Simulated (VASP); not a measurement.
A convergence study with VASP on Pb (fcc): one setting is varied, all else stays as given below, so the limit is that of these other settings.

```
Pb
1.0
    0.00000     2.47500     2.47500
    2.47500     0.00000     2.47500
    2.47500     2.47500     0.00000
Pb
1
Cartesian
  0.00000   0.00000   0.00000
```

The numbers are results of PBE GGA, VASP's PBE PAW potentials (set 64) (plane waves; VASP 6.6.1), not measurements. The tightest run used: 550 eV cut-off, 18×18×18 Monkhorst-Pack mesh, first-order Methfessel-Paxton smearing of 0.10 eV, potentials Pb_d.

Question: The settings run are 1×1×1 mesh; 2×2×2 mesh; 3×3×3 mesh; 4×4×4 mesh; 5×5×5 mesh; 6×6×6 mesh; 7×7×7 mesh; 8×8×8 mesh; 9×9×9 mesh; 10×10×10 mesh; 11×11×11 mesh; 12×12×12 mesh; 13×13×13 mesh; 14×14×14 mesh; 15×15×15 mesh; 16×16×16 mesh; 17×17×17 mesh; 18×18×18 mesh. From which on does the stress (every component) stay within 0.5 GPa of the tightest run?

Answer: From 6×6×6 mesh on: it is off by 0.07 there and by no more than 0.5 in any finer run, while 5×5×5 mesh is off by 0.56.
```tsv
setting	E (eV/atom)	pressure (GPa)	irreducible k-points	difference judged (GPa)
1×1×1 mesh	7.6076	47.85	1	45.44
2×2×2 mesh	-3.2289	5.28	2	2.86
3×3×3 mesh	-3.2603	1.24	4	1.17
4×4×4 mesh	-3.4837	2.46	10	0.05
5×5×5 mesh	-3.5141	1.85	10	0.56
6×6×6 mesh	-3.5552	2.48	28	0.07
7×7×7 mesh	-3.5611	2.80	20	0.39
8×8×8 mesh	-3.5490	2.16	60	0.25
9×9×9 mesh	-3.5684	2.19	35	0.22
10×10×10 mesh	-3.5455	2.35	110	0.06
11×11×11 mesh	-3.5556	2.24	56	0.17
12×12×12 mesh	-3.5547	2.42	182	0.00
13×13×13 mesh	-3.5495	2.33	84	0.08
14×14×14 mesh	-3.5517	2.25	280	0.16
15×15×15 mesh	-3.5524	2.31	120	0.10
16×16×16 mesh	-3.5503	2.35	408	0.06
17×17×17 mesh	-3.5510	2.30	165	0.11
18×18×18 mesh	-3.5522	2.41	570	0.00
```

The compound is Pb in the fcc structure. The cell was not relaxed at this level.
